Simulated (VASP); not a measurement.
Li2S (antifluorite), at 1.04 of the tabulated volume:

```
Li2S
1.0
    0.00000     2.89764     2.89764
    2.89764     0.00000     2.89764
    2.89764     2.89764     0.00000
Li S
2 1
Direct
  0.25000   0.25000   0.25000
  0.75000   0.75000   0.75000
  0.00000   0.00000   0.00000
```

The lowest empty band near X, direction along the valley's axis, from PBE with spin-orbit coupling in VASP (PAW); its two spin partners are averaged. The gap over the points computed is 3.39 eV, and the next band on that side lies 3.54 eV away at the edge.

Settings: 520 eV cut-off, 7×7×7 Γ-centred mesh, Gaussian smearing of 0.050 eV, potentials Li_sv S.

```json
[
 {"distance from the edge in k (1/Å)": "0.025", "distance in energy (meV)": "3.7"},
 {"distance from the edge in k (1/Å)": "0.035", "distance in energy (meV)": "7.2"},
 {"distance from the edge in k (1/Å)": "0.050", "distance in energy (meV)": "14.7"},
 {"distance from the edge in k (1/Å)": "0.070", "distance in energy (meV)": "28.7"}
]
```

Q: Fit E(1 + αE) = ħ²k²/2m* (ħ²/2m0 = 3.810 eV Å²) and predict the row at 0.095 1/Å.

A: The rows don't resolve α, so a parabola serves: the electron mass is m* = 0.650 m0, and so 52.9 meV. The run gave 52.7 meV, -0.2 meV from the fit.

Left out are points under 3 meV from the edge, since the levels carry 0.1 meV, and points farther than half the way to the next band.

The compound is Li2S in the antifluorite structure. The cell was not relaxed at this level.
